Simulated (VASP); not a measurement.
# LaMg (Pm-3m) in VASP: single point with r2SCAN

Aim: the single point of LaMg with r2SCAN.

Everything below comes from runs of VASP 6.6.1. Logs are shortened: lines on timing, memory, paths and dates and some standing lists are left out, and cuts for length are marked.

## 1. The cell of the first run

The structure is cubic, space group Pm-3m (No. 221). The conventional cell has a = 3.965 Å, b = 3.965 Å, c = 3.965 Å, α = 90.00°, β = 90.00°, γ = 90.00°. La (site symmetry m-3m) has 8 Mg at 3.43 Å and 6 La at 3.96 Å within 4.5 Å. Within 4.5 Å of Mg (site symmetry m-3m) lie 8 La at 3.43 Å and 6 Mg at 3.96 Å.

## 2. Single point, r2SCAN

Input file POSCAR:

```
LaMg
1.0
    3.9649987888      0.0000000000      0.0000000000
    0.0000000000      3.9649987888      0.0000000000
    0.0000000000      0.0000000000      3.9649987888
La Mg
1 1
Direct
    0.0000000000      0.0000000000      0.0000000000
    0.5000000000      0.5000000000      0.5000000000
```

Input file INCAR.step1:

```
SYSTEM = LaMg
  ALGO = Normal
  EDIFF = 1E-5
  ENCUT = 660
  GGA = PE
  GGA_COMPAT = .FALSE.
  ISMEAR = 0
  LASPH = .TRUE.
  LCHARG = .FALSE.
  LMAXMIX = 6
  LREAL = .FALSE.
  LWAVE = .TRUE.
  NBANDS = 14
  NELM = 200
  PREC = Accurate
  SIGMA = 0.05
```

Input file INCAR.step2:

```
SYSTEM = LaMg
  ALGO = Normal
  EDIFF = 1E-6
  ENCUT = 660
  GGA_COMPAT = .FALSE.
  ISIF = 2
  ISMEAR = 0
  ISTART = 1
  LASPH = .TRUE.
  LCHARG = .FALSE.
  LMAXMIX = 6
  LMIXTAU = .TRUE.
  LREAL = .FALSE.
  LWAVE = .FALSE.
  METAGGA = R2SCAN
  NBANDS = 14
  NELM = 200
  PREC = Accurate
  SIGMA = 0.05
```

Input file KPOINTS:

```
k-points
0
G
  8 8 8
  0 0 0
```

Potentials or basis: VASP PAW PBE potentials, release 64 (La, Mg).

On the command line:

```bash
$ cat potpaw_PBE.64/La/POTCAR potpaw_PBE.64/Mg/POTCAR > POTCAR
$ cp INCAR.step1 INCAR
$ mpirun -np 1 vasp_std > vasp.out
$ cp INCAR.step2 INCAR
$ mpirun -np 1 vasp_std > vasp.out
```

OUTCAR:

```text
SYSTEM = LaMg
   EDIFF = 1E-6
   ENCUT = 660
   ISIF = 2
   ISMEAR = 0
   ISTART = 1
   LASPH = .TRUE.
   LREAL = .FALSE.
   METAGGA = R2SCAN
   NELM = 200
   PREC = Accurate

 ion  position               nearest neighbor table
   1  0.000  0.000  0.000-   2 3.43   2 3.43   2 3.43   2 3.43   2 3.43   2 3.43   2 3.43   2 3.43

   2  0.500  0.500  0.500-   1 3.43   1 3.43   1 3.43   1 3.43   1 3.43   1 3.43   1 3.43   1 3.43

  LATTYP: Found a simple cubic cell.
 ALAT       =     3.9649987888

  Lattice vectors:

 A1 = (   3.9649987888,   0.0000000000,   0.0000000000)
 A2 = (   0.0000000000,   3.9649987888,   0.0000000000)
 A3 = (   0.0000000000,   0.0000000000,   3.9649987888)

Analysis of symmetry for initial positions (statically):
=====================================================================
 Subroutine PRICEL returns:
 Original cell was already a primitive cell.

 Routine SETGRP: Setting up the symmetry group for a
 simple cubic supercell.

 Subroutine GETGRP returns: Found 48 space group operations
 (whereof 48 operations were pure point group operations)
 out of a pool of 48 trial point group operations.

The static configuration has the point symmetry O_h .

Analysis of symmetry for dynamics (positions and initial velocities):
=====================================================================
 Subroutine PRICEL returns:
 Original cell was already a primitive cell.

 Routine SETGRP: Setting up the symmetry group for a
 simple cubic supercell.

 Subroutine GETGRP returns: Found 48 space group operations
 (whereof 48 operations were pure point group operations)
 out of a pool of 48 trial point group operations.

The dynamic configuration has the point symmetry O_h .

 Subroutine INISYM returns: Found 48 space group operations
 (whereof 48 operations are pure point group operations),
 and found     1 'primitive' translations

----------------------------------------------------------------------------------------

                                     Primitive cell

  volume of cell :      62.3346

  direct lattice vectors                    reciprocal lattice vectors
     3.964998789  0.000000000  0.000000000     0.252206887  0.000000000  0.000000000
     0.000000000  3.964998789  0.000000000     0.000000000  0.252206887  0.000000000
     0.000000000  0.000000000  3.964998789     0.000000000  0.000000000  0.252206887

  length of vectors
     3.964998789  3.964998789  3.964998789     0.252206887  0.252206887  0.252206887

  position of ions in fractional coordinates (direct lattice)
     0.000000000  0.000000000  0.000000000
     0.500000000  0.500000000  0.500000000

  ion indices of the primitive-cell ions
   primitive index   ion index
                 1           1
                 2           2

----------------------------------------------------------------------------------------

 KPOINTS: k-points

Automatic generation of k-mesh.
 Grid dimensions read from file:
 generate k-points for:    8    8    8

 Generating k-lattice:

  Cartesian coordinates                     Fractional coordinates (reciprocal lattice)
     0.031525861  0.000000000  0.000000000     0.125000000  0.000000000  0.000000000
     0.000000000  0.031525861  0.000000000     0.000000000  0.125000000  0.000000000
     0.000000000  0.000000000  0.031525861     0.000000000  0.000000000  0.125000000

  Length of vectors
     0.031525861  0.031525861  0.031525861

  Shift w.r.t. Gamma in fractional coordinates (k-lattice)
     0.000000000  0.000000000  0.000000000

 Subroutine IBZKPT returns following result:
 ===========================================

 Found     35 irreducible k-points:

 Following reciprocal coordinates:
            Coordinates               Weight
  0.000000  0.000000  0.000000      1.000000
  0.125000  0.000000  0.000000      6.000000
  0.250000  0.000000  0.000000      6.000000
  0.375000  0.000000  0.000000      6.000000
  0.500000  0.000000  0.000000      3.000000
  0.125000  0.125000  0.000000     12.000000
[... 16 lines left out ...]
  0.375000  0.375000  0.125000     24.000000
  0.500000  0.375000  0.125000     24.000000
 [... further k-points ...]
   k-points           NKPTS =     35   k-points in BZ     NKDIM =     35   number of bands    NBANDS=     14
   number of dos      NEDOS =    301   number of ions     NIONS =      2
   total plane-waves  NPLWV =  46656
   dimension x,y,z NGX =    36 NGY =   36 NGZ =   36
   dimension x,y,z NGXF=    72 NGYF=   72 NGZF=   72
   ions per type =               1   1
   NGX,Y,Z   is equivalent  to a cutoff of  15.09, 15.09, 15.09 a.u.
   NGXF,Y,Z  is equivalent  to a cutoff of  30.19, 30.19, 30.19 a.u.
 SYSTEM =  LaMg
   PREC   = accura    normal or accurate (medium, high low for compatibility)
   ISTART =      1    job   : 0-new  1-cont  2-samecut
   ICHARG =      0    charge: 1-file 2-atom 10-const
   ISPIN  =      1    spin polarized calculation?
   LNONCOLLINEAR =      F non collinear calculations
   LSORBIT =      F    spin-orbit coupling
   LASPH  =      T    aspherical Exc in radial PAW
   ENCUT  =  660.0 eV  48.51 Ry    6.96 a.u.   8.31  8.31  8.31*2*pi/ulx,y,z
   NELM   =    200;   NELMIN=  2; NELMDL=  0     # of ELM steps
   EDIFF  = 0.1E-05   stopping-criterion for ELM
   LREAL  =      F    real-space projection
   EDIFFG = 0.1E-04   stopping-criterion for IOM
   NSW    =      0    number of steps for IOM
   IBRION =     -1    ionic relax: 0-MD 1-quasi-New 2-CG
   NFREE  =      0    steps in history (QN), initial steepest desc. (CG)
   ISIF   =      2    stress and relaxation
   ISYM   =      2    0-nonsym 1-usesym 2-fastsym
   POTIM  = 0.5000    time-step for ionic-motion
   TEBEG  =    0.0;   TEEND  =   0.0 temperature during run
   PSTRESS=    0.0 pullay stress
   NELECT =      13.0000    total number of electrons
   NUPDOWN=      -1.0000    fix difference up-down
   EMIN   =  10.00;   EMAX   =-10.00  energy-range for DOS
   EFERMI =   0.00;   METHOD = LEGACY
   ISMEAR =     0;   SIGMA  =   0.05  broadening in eV -4-tet -1-fermi 0-gaus
   EFERMI_NEDOS =   21; number of points for ismear=-14 and -15
   IALGO  =     38    algorithm
   IMIX   =      4    mixing-type and parameters
     AMIX     =   0.40;   BMIX     =  1.00
     AMIX_MAG =   1.60;   BMIX_MAG =  1.00
  volume/ion in A,a.u.               =      31.17       210.33
  Fermi-wavevector in a.u.,A,eV,Ry     =   0.970837  1.834616 12.823818  0.942524
  Thomas-Fermi vector in A             =   2.101005
   LORBIT       =      0    0 simple, 1 ext, 2 COOP (PROOUT), +10 PAW based schemes
   METAGGA = R2SCAN    functional components
   LHFCALC =     F    Hartree Fock is set to
   AEXX    =    0.0000 exact exchange contribution
   IVDW    =     0    specifies the selected vdW correction
   LEPSILON=     F    determine dielectric tensor
   LRPA    =     F    only Hartree local field effects (RPA)
 non-spin polarized calculation
 Gauss-broadening in eV      SIGMA  =   0.05
  energy-cutoff  :      660.00
  volume of cell :       62.33
 maximum number of plane-waves:      2440
 NGX is ok and might be reduce to    36
   NGX = 17   NGY = 17   NGZ = 17

 number of electron      13.0000001 magnetization

 Free energy of the ion-electron system (eV)
  ---------------------------------------------------
  ext. energy  EPLUGINS =         0.00000000
  ---------------------------------------------------
  free energy    TOTEN  =       -34.13354064 eV

  energy without entropy =      -34.12852973  energy(sigma->0) =      -34.13103519

 E-fermi :   5.5097     XC(G=0):  -9.6160

 val. band max:        5.5078620047   @ k =   0.5000   0.2500   0.1250
 cond. band min:       5.5247379371   @ k =   0.3750   0.3750   0.1250
 fundamental gap:      0.0168759324
 Fermi energy:         5.5096743529

 k-point     1 :       0.0000    0.0000    0.0000
  band No.  band energies     occupation
      1     -28.5995      2.00000
      2     -11.6438      2.00000
      3     -11.6438      2.00000
      4     -11.6438      2.00000
      5       0.4496      2.00000
      6       4.9937      2.00000
      7       4.9937      2.00000
      8       7.4850      0.00000
      9       7.4850      0.00000
     10       7.4850      0.00000
     11       7.5961      0.00000
     12       7.5961      0.00000
     13       7.5961      0.00000
     14       7.8125      0.00000

 k-point     2 :       0.1250    0.0000    0.0000
  band No.  band energies     occupation
      1     -28.5941      2.00000
      2     -11.7237      2.00000
      3     -11.6366      2.00000
      4     -11.6366      2.00000
      5       0.6714      2.00000
      6       5.0799      2.00000
      7       5.0873      2.00000
      8       7.3952      0.00000
      9       7.4582      0.00000
     10       7.4582      0.00000
     11       7.5628      0.00000
     12       7.5947      0.00000
     13       7.5947      0.00000
     14       7.7978      0.00000

 k-point     3 :       0.2500    0.0000    0.0000
  band No.  band energies     occupation
      1     -28.5809      2.00000
      2     -11.9097      2.00000
      3     -11.6190      2.00000
      4     -11.6190      2.00000
      5       1.2808      2.00000
      6       5.0022      2.00000
      7       5.3450      2.00000
      8       7.2902      0.00000
      9       7.3172      0.00000
     10       7.3172      0.00000
     11       7.4575      0.00000
     12       7.5969      0.00000
     13       7.5969      0.00000
     14       7.7651      0.00000

 k-point     4 :       0.3750    0.0000    0.0000
  band No.  band energies     occupation
      1     -28.5676      2.00000
      2     -12.0872      2.00000
      3     -11.6013      2.00000
      4     -11.6013      2.00000
      5       2.1620      2.00000
      6       4.2761      2.00000
      7       5.6760      0.00000
      8       7.0372      0.00000
      9       7.0372      0.00000
     10       7.2880      0.00000
     11       7.4235      0.00000
     12       7.6037      0.00000
     13       7.6037      0.00000
     14       7.7356      0.00000

 k-point     5 :       0.5000    0.0000    0.0000
  band No.  band energies     occupation
      1     -28.5621      2.00000
      2     -12.1585      2.00000
      3     -11.5939      2.00000
      4     -11.5939      2.00000
      5       3.1153      2.00000
      6       3.3091      2.00000
      7       5.8550      0.00000
      8       6.8962      0.00000
      9       6.8962      0.00000
     10       7.1782      0.00000
     11       7.5108      0.00000
[... 276 lines left out ...]
 k-point    22 :       0.5000    0.2500    0.1250
  band No.  band energies     occupation
      1     -28.5391      2.00000
      2     -12.1040      2.00000
      3     -11.8310      2.00000
      4     -11.6414      2.00000
      5       2.9817      2.00000
      6       4.2228      2.00000
      7       5.5079      1.04088
      8       6.5247      0.00000
      9       7.2736      0.00000
     10       7.4737      0.00000
     11       7.5493      0.00000
     12       7.6934      0.00000
     13       7.7225      0.00000
     14       7.8799      0.00000

 k-point    23 :       0.3750    0.3750    0.1250
  band No.  band energies     occupation
      1     -28.5317      2.00000
      2     -12.0122      2.00000
      3     -12.0017      2.00000
      4     -11.6307      2.00000
      5       2.7494      2.00000
      6       4.7488      2.00000
      7       5.5247      0.67006
      8       6.4012      0.00000
      9       7.3665      0.00000
     10       7.4689      0.00000
     11       7.5221      0.00000
     12       7.7213      0.00000
     13       7.7516      0.00000
     14       7.8878      0.00000

 k-point    24 :       0.5000    0.3750    0.1250
  band No.  band energies     occupation
      1     -28.5264      2.00000
      2     -12.0738      2.00000
      3     -11.9950      2.00000
      4     -11.6230      2.00000
      5       2.7445      2.00000
      6       4.9353      2.00000
      7       5.4174      1.99093
      8       6.2982      0.00000
      9       7.4499      0.00000
     10       7.4689      0.00000
     11       7.5598      0.00000
     12       7.7435      0.00000
     13       7.7675      0.00000
     14       7.8826      0.00000

 [... further k-points ...]

------------------------ aborting loop because EDIFF is reached ----------------------------------------

  FORCE on cell =-STRESS in cart. coord.  units (eV):
  Direction    XX          YY          ZZ          XY          YZ          ZX
  --------------------------------------------------------------------------------------
  -------------------------------------------------------------------------------------
  Total        0.1148863      0.1148863      0.1148863     -0.0000000     -0.0000000     -0.0000000
  in kB        2.9529068      2.9529068      2.9529068     -0.0000000     -0.0000000     -0.0000000
  external PRESSURE =       2.9529068 kB  Pullay stress =       0.0000000 kB

 VOLUME and BASIS-vectors are now :
 -----------------------------------------------------------------------------
  energy-cutoff  :      660.00
  volume of cell :       62.33
      direct lattice vectors                 reciprocal lattice vectors
     3.964998789  0.000000000  0.000000000     0.252206887  0.000000000  0.000000000
     0.000000000  3.964998789  0.000000000     0.000000000  0.252206887  0.000000000
     0.000000000  0.000000000  3.964998789     0.000000000  0.000000000  0.252206887

 POSITION                                       TOTAL-FORCE (eV/Angst)
 -----------------------------------------------------------------------------------
      0.00000      0.00000      0.00000         0.000000      0.000000      0.000000
      1.98250      1.98250      1.98250         0.000000      0.000000      0.000000
 -----------------------------------------------------------------------------------
    total drift:                                0.000000      0.000000      0.000000

  FREE ENERGIE OF THE ION-ELECTRON SYSTEM (eV)
  ---------------------------------------------------
  free  energy   TOTEN  =       -34.1335406391 eV

  energy  without entropy=      -34.1285297310  energy(sigma->0) =      -34.13103519
```

It took 4.1 min on 1 thread of Intel Xeon (Emerald Rapids), shared host; peak memory 0.26 GiB.

What came out:

```yaml
Free_energy: -34.1335 eV
Pressure: 0.3 GPa
Band_gap_on_the_k_mesh: zero (an odd number of electrons rules out a gap without spin polarisation)
```

Levels at points of the mesh, in eV from the Fermi level:
```
           k point  band 4  band 5  band 6  band 7  band 8  band 9  band 10  band 11
(0.00, 0.00, 0.00)  -17.15   -5.06   -0.52   -0.52    1.98    1.98     1.98     2.09
(0.50, 0.00, 0.00)  -17.10   -2.39   -2.20    0.35    1.39    1.39     1.67     2.00
(0.50, 0.50, 0.00)  -17.06   -3.00   -0.02    0.50    0.50    2.01     2.05     2.05
(0.50, 0.50, 0.50)  -17.51   -1.66   -1.66   -1.66    0.51    2.10     2.10     2.10
```

Caveat: the PAW data sets were made with another functional, which shifts forces and pressure a little; spin-orbit coupling is left out, which moves the levels of the heavy elements.
